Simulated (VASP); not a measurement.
Calculation: r2SCAN meta-GGA, VASP's PBE PAW potentials (set 64) (plane waves; VASP 6.6.1).

A VASP calculation is set up with these files.

### POSCAR
```
W(100) slab
1
    3.1727624907    -0.0000000000    -0.0000000000
   -0.0000000000     3.1727624907     0.0000000000
    0.0000000000     0.0000000000    24.5788689153
W
6
Direct
  0.5000000000   0.0000000000   0.3386440000
  0.0000000000   0.5000000000   0.4031860000
  0.5000000000   0.0000000000   0.4677290000
  0.0000000000   0.5000000000   0.5322710000
  0.5000000000   0.0000000000   0.5968140000
  0.0000000000   0.5000000000   0.6613560000
```

KPOINTS:
```
Automatic mesh
0
Gamma
9 9 1
0 0 0
```

**INCAR**
```
ALGO  =  Normal
DIPOL  =  0.5 0.5 0.5
EDIFF  =  1E-5
EDIFFG  =  -0.03
ENCUT  =  400
IBRION  =  2
IDIPOL  =  3
ISIF  =  2
ISMEAR  =  1
LASPH  =  T
LCHARG  =  F
LDIPOL  =  T
LMAXMIX  =  6
LMIXTAU  =  T
LREAL  =  F
LWAVE  =  T
METAGGA  =  R2SCAN
NELM  =  100
NELMIN  =  4
NSW  =  50
PREC  =  Normal
SIGMA  =  0.1
SYSTEM  =  W(100) slab
```

POTCAR, in this order: W_sv (PBE.64 set). Program: vasp_std.

Output of the run:

OUTCAR:
```
 ion  position               nearest neighbor table
   1  0.500  0.000  0.339-   2 2.75   2 2.75   2 2.75   2 2.75   3 3.17
   2  0.000  0.500  0.403-   1 2.75   1 2.75   1 2.75   1 2.75   3 2.75   3 2.75   3 2.75   3 2.75
                             4 3.17
   3  0.500  0.000  0.468-   4 2.75   4 2.75   4 2.75   4 2.75   2 2.75   2 2.75   2 2.75   2 2.75
                             1 3.17   5 3.17
   4  0.000  0.500  0.532-   3 2.75   3 2.75   3 2.75   3 2.75   5 2.75   5 2.75   5 2.75   5 2.75
                             6 3.17   2 3.17
   5  0.500  0.000  0.597-   6 2.75   6 2.75   6 2.75   6 2.75   4 2.75   4 2.75   4 2.75   4 2.75
                             3 3.17
   6  0.000  0.500  0.661-   5 2.75   5 2.75   5 2.75   5 2.75   4 3.17
  LATTYP: Found a simple tetragonal cell.
 ALAT       =     3.1727624907
 C/A-ratio  =     7.7468354430
 Subroutine PRICEL returns:
 Original cell was already a primitive cell.
 Subroutine GETGRP returns: Found 16 space group operations
The static configuration has the point symmetry D_2d.
 The point group associated with its full space group is D_4h.
The dynamic configuration has the point symmetry D_2d.
 Subroutine INISYM returns: Found 16 space group operations
 Subroutine IBZKPT returns following result:
 Found     15 irreducible k-points:

 Following reciprocal coordinates:
...
```

**OSZICAR**
```
...
DAV:  20    -0.302556719801E+03   -0.54057E-03   -0.21666E-04  1208   0.546E-02    0.533E-03
DAV:  21    -0.302556640040E+03    0.79760E-04   -0.60412E-05  1324   0.404E-02    0.287E-03
DAV:  22    -0.302556689633E+03   -0.49593E-04   -0.13153E-05  1030   0.210E-02    0.128E-03
DAV:  23    -0.302556687329E+03    0.23046E-05   -0.54082E-06   964   0.154E-02
   2 F= -.30255669E+03 E0= -.30255494E+03  d E =-.371291E+00
       N       E                     dE             d eps       ncg     rms          rms(c)
DAV:   1    -0.302552165697E+03    0.45239E-02   -0.24484E-01  1568   0.577E+00    0.198E-01
DAV:   2    -0.302556923047E+03   -0.47574E-02   -0.50134E-02  1532   0.128E+00    0.148E-01
DAV:   3    -0.302557306066E+03   -0.38302E-03   -0.25345E-03  1902   0.357E-01    0.107E-01
DAV:   4    -0.302557796057E+03   -0.48999E-03   -0.23485E-03  1860   0.417E-01    0.926E-02
DAV:   5    -0.302557147901E+03    0.64816E-03   -0.10305E-03  1626   0.264E-01    0.171E-02
DAV:   6    -0.302557767188E+03   -0.61929E-03   -0.42149E-04  1412   0.906E-02    0.154E-02
DAV:   7    -0.302557778680E+03   -0.11492E-04   -0.39927E-05  1160   0.409E-02    0.879E-03
DAV:   8    -0.302557760114E+03    0.18565E-04   -0.19280E-05  1006   0.314E-02    0.207E-03
DAV:   9    -0.302557784395E+03   -0.24280E-04   -0.12606E-05   968   0.213E-02    0.153E-03
DAV:  10    -0.302557782004E+03    0.23908E-05   -0.40173E-06   962   0.114E-02
   3 F= -.30255778E+03 E0= -.30255633E+03  d E =-.372385E+00
       N       E                     dE             d eps       ncg     rms          rms(c)
DAV:   1    -0.302474186841E+03    0.83598E-01   -0.52666E+00  1614   0.282E+01    0.737E-01
DAV:   2    -0.302561127453E+03   -0.86941E-01   -0.10039E+00  1502   0.630E+00    0.614E-01
DAV:   3    -0.302573446871E+03   -0.12319E-01   -0.72860E-02  1924   0.275E+00    0.420E-01
DAV:   4    -0.302574187464E+03   -0.74059E-03   -0.18860E-02  1894   0.102E+00    0.265E-01
DAV:   5    -0.302579740997E+03   -0.55535E-02   -0.46948E-03  1774   0.605E-01    0.865E-02
DAV:   6    -0.302582173918E+03   -0.24329E-02   -0.22395E-03  1636   0.315E-01    0.430E-02
DAV:   7    -0.302582721293E+03   -0.54737E-03   -0.21858E-04  1716   0.105E-01    0.280E-02
DAV:   8    -0.302583280187E+03   -0.55889E-03   -0.15927E-04  1356   0.474E-02    0.192E-02
DAV:   9    -0.302583744324E+03   -0.46414E-03   -0.31433E-04  1298   0.531E-02    0.923E-03
DAV:  10    -0.302583886858E+03   -0.14253E-03   -0.18734E-04  1364   0.635E-02    0.629E-03
DAV:  11    -0.302583909514E+03   -0.22655E-04   -0.64545E-05  1202   0.366E-02    0.351E-03
DAV:  12    -0.302583932364E+03   -0.22850E-04   -0.22119E-05  1104   0.385E-02    0.183E-03
DAV:  13    -0.302584021326E+03   -0.88962E-04   -0.14131E-05  1058   0.271E-02    0.181E-03
DAV:  14    -0.302584105638E+03   -0.84313E-04   -0.82559E-06   940   0.140E-02    0.991E-04
DAV:  15    -0.302584140238E+03   -0.34600E-04   -0.31130E-06   948   0.990E-03    0.591E-04
DAV:  16    -0.302584196853E+03   -0.56614E-04   -0.12545E-05   958   0.230E-02    0.458E-04
DAV:  17    -0.302584204351E+03   -0.74986E-05   -0.33916E-06   948   0.933E-03
   4 F= -.30258420E+03 E0= -.30258283E+03  d E =-.264223E-01
       N       E                     dE             d eps       ncg     rms          rms(c)
DAV:   1    -0.302378026421E+03    0.20617E+00   -0.10618E+01  1608   0.400E+01    0.107E+00
DAV:   2    -0.302567368346E+03   -0.18934E+00   -0.20325E+00  1504   0.903E+00    0.912E-01
DAV:   3    -0.302583408543E+03   -0.16040E-01   -0.15443E-01  1920   0.388E+00    0.624E-01
DAV:   4    -0.302584035818E+03   -0.62728E-03   -0.37306E-02  1872   0.143E+00    0.387E-01
DAV:   5    -0.302592458653E+03   -0.84228E-02   -0.92987E-03  1790   0.885E-01    0.120E-01
DAV:   6    -0.302596090346E+03   -0.36317E-02   -0.43603E-03  1646   0.460E-01    0.617E-02
DAV:   7    -0.302596954672E+03   -0.86433E-03   -0.49712E-04  1754   0.165E-01    0.374E-02
DAV:   8    -0.302597820537E+03   -0.86587E-03   -0.35830E-04  1666   0.723E-02    0.243E-02
DAV:   9    -0.302598205296E+03   -0.38476E-03   -0.48820E-04  1316   0.630E-02    0.123E-02
DAV:  10    -0.302597959517E+03    0.24578E-03   -0.36041E-04  1546   0.839E-02    0.992E-03
DAV:  11    -0.302598380882E+03   -0.42136E-03   -0.26103E-04  1228   0.642E-02    0.580E-03
DAV:  12    -0.302598360141E+03    0.20741E-04   -0.34272E-05  1144   0.398E-02    0.291E-03
DAV:  13    -0.302598425767E+03   -0.65626E-04   -0.13611E-05  1014   0.213E-02    0.288E-03
DAV:  14    -0.302598511939E+03   -0.86172E-04   -0.17892E-05  1156   0.126E-02    0.136E-03
DAV:  15    -0.302598523897E+03   -0.11958E-04   -0.24184E-06   950   0.874E-03    0.108E-03
DAV:  16    -0.302598619758E+03   -0.95861E-04   -0.39698E-05  1160   0.476E-02    0.811E-04
DAV:  17    -0.302598629410E+03   -0.96518E-05   -0.46854E-06   978   0.169E-02
   5 F= -.30259863E+03 E0= -.30259709E+03  d E =-.408474E-01
       N       E                     dE             d eps       ncg     rms          rms(c)
DAV:   1    -0.302465976375E+03    0.13264E+00   -0.71876E+00  1604   0.321E+01    0.804E-01
DAV:   2    -0.302583300312E+03   -0.11732E+00   -0.13483E+00  1504   0.719E+00    0.719E-01
DAV:   3    -0.302598287412E+03   -0.14987E-01   -0.81985E-02  1952   0.285E+00    0.408E-01
DAV:   4    -0.302602370554E+03   -0.40831E-02   -0.25449E-02  1884   0.116E+00    0.316E-01
DAV:   5    -0.302609016656E+03   -0.66461E-02   -0.10912E-02  1816   0.939E-01    0.957E-02
DAV:   6    -0.302610591465E+03   -0.15748E-02   -0.20380E-03  1872   0.358E-01    0.557E-02
DAV:   7    -0.302611832932E+03   -0.12415E-02   -0.66020E-04  1790   0.189E-01    0.306E-02
DAV:   8    -0.302612552714E+03   -0.71978E-03   -0.28546E-04  1604   0.753E-02    0.224E-02
DAV:   9    -0.302612597084E+03   -0.44369E-04   -0.24094E-05  1298   0.276E-02    0.149E-02
DAV:  10    -0.302612703123E+03   -0.10604E-03   -0.63186E-04  1408   0.802E-02    0.730E-03
DAV:  11    -0.302612728447E+03   -0.25324E-04   -0.13420E-05  1200   0.199E-02    0.692E-03
DAV:  12    -0.302612743925E+03   -0.15478E-04   -0.16492E-06  1004   0.101E-02    0.657E-03
DAV:  13    -0.302612850020E+03   -0.10610E-03   -0.10042E-05   964   0.246E-02    0.482E-03
DAV:  14    -0.302613011460E+03   -0.16144E-03   -0.45261E-05  1240   0.219E-02    0.661E-03
DAV:  15    -0.302613060862E+03   -0.49402E-04   -0.10547E-05  1168   0.189E-02    0.631E-03
DAV:  16    -0.302613076227E+03   -0.15365E-04   -0.77659E-06   958   0.202E-02    0.334E-03
DAV:  17    -0.302613075571E+03    0.65611E-06   -0.13425E-05   974   0.268E-02
   6 F= -.30261308E+03 E0= -.30261229E+03  d E =-.144462E-01
       N       E                     dE             d eps       ncg     rms          rms(c)
DAV:   1    -0.302597759492E+03    0.15317E-01   -0.79704E-01  1620   0.107E+01    0.273E-01
DAV:   2    -0.302606233662E+03   -0.84742E-02   -0.15209E-01  1504   0.241E+00    0.242E-01
DAV:   3    -0.302610300295E+03   -0.40666E-02   -0.95615E-03  1936   0.971E-01    0.134E-01
DAV:   4    -0.302611334279E+03   -0.10340E-02   -0.30124E-03  1910   0.398E-01    0.104E-01
DAV:   5    -0.302613079018E+03   -0.17447E-02   -0.14117E-03  1782   0.308E-01    0.328E-02
DAV:   6    -0.302613422966E+03   -0.34395E-03   -0.25777E-04  1704   0.117E-01    0.183E-02
DAV:   7    -0.302613723452E+03   -0.30049E-03   -0.80396E-05  1332   0.563E-02    0.118E-02
DAV:   8    -0.302613911283E+03   -0.18783E-03   -0.35723E-05  1324   0.270E-02    0.891E-03
DAV:   9    -0.302613980017E+03   -0.68734E-04   -0.10230E-05  1120   0.207E-02    0.574E-03
DAV:  10    -0.302614096853E+03   -0.11684E-03   -0.13290E-04  1240   0.508E-02    0.283E-03
DAV:  11    -0.302614114602E+03   -0.17749E-04   -0.59382E-06  1090   0.166E-02    0.192E-03
DAV:  12    -0.302614131226E+03   -0.16624E-04   -0.42311E-06   938   0.104E-02    0.113E-03
DAV:  13    -0.302614156930E+03   -0.25704E-04   -0.34005E-06   968   0.152E-02    0.537E-04
DAV:  14    -0.302614161383E+03   -0.44525E-05   -0.30416E-06   912   0.103E-02
   7 F= -.30261416E+03 E0= -.30261340E+03  d E =-.155320E-01
```

OUTCAR:
```
------------------------ aborting loop because EDIFF is reached ----------------------------------------
  FORCE on cell =-STRESS in cart. coord.  units (eV):
  Direction    XX          YY          ZZ          XY          YZ          ZX
  --------------------------------------------------------------------------------------
  Total       -3.0692246     -3.0692246     -0.0857725      0.0000000      0.0000000     -0.0000000
  in kB      -19.8747757    -19.8747757     -0.5554201      0.0000000      0.0000000     -0.0000000
  external PRESSURE =     -13.4349905 kB  Pullay stress =       0.0000000 kB
  volume of cell :      247.42
      direct lattice vectors                 reciprocal lattice vectors
     3.172762491  0.000000000  0.000000000     0.315182748  0.000000000  0.000000000
     0.000000000  3.172762491  0.000000000     0.000000000  0.315182748  0.000000000
     0.000000000  0.000000000 24.578868915     0.000000000  0.000000000  0.040685355
 POSITION                                       TOTAL-FORCE (eV/Angst)
 -----------------------------------------------------------------------------------
      1.58638      0.00000      8.49450         0.000000     -0.000000     -0.010919
      0.00000      1.58638      9.87739         0.000000      0.000000      0.016882
      1.58638      0.00000     11.52485        -0.000000      0.000000      0.012167
      0.00000      1.58638     13.05402         0.000000     -0.000000     -0.012167
      1.58638      0.00000     14.70148         0.000000      0.000000     -0.016882
      0.00000      1.58638     16.08437        -0.000000      0.000000      0.010919
 -----------------------------------------------------------------------------------
    total drift:                                0.000000     -0.000000     -0.000000
  FREE ENERGIE OF THE ION-ELECTRON SYSTEM (eV)
  ---------------------------------------------------
  free  energy   TOTEN  =      -302.6141613825 eV

  energy  without entropy=     -302.6118841496  energy(sigma->0) =     -302.61340230

 reached required accuracy - stopping structural energy minimisation
```
(Selected blocks of OUTCAR.)

File CONTCAR:
```
W(100) slab
   1.00000000000000
     3.1727624906999998    0.0000000000000000    0.0000000000000000
     0.0000000000000000    3.1727624906999998    0.0000000000000000
     0.0000000000000000    0.0000000000000000   24.5788689152999993
  W
     6
Direct
     0.5000000000000000    0.0000000000000000    0.3456017999649453
     0.0000000000000000    0.5000000000000000    0.4018650612218537
     0.5000000000000000    0.0000000000000000    0.4688925307962030
     0.0000000000000000    0.5000000000000000    0.5311074692037969
     0.5000000000000000    0.0000000000000000    0.5981349387781464
     0.0000000000000000    0.5000000000000000    0.6543982000350547
```

The cell is a thin slab with vacuum, built from W (bcc): (100) face. It is the unreconstructed 1×1 surface, with symmetry held: the c(2×2) reconstruction that clean W(100) shows on cooling can't form in this cell.
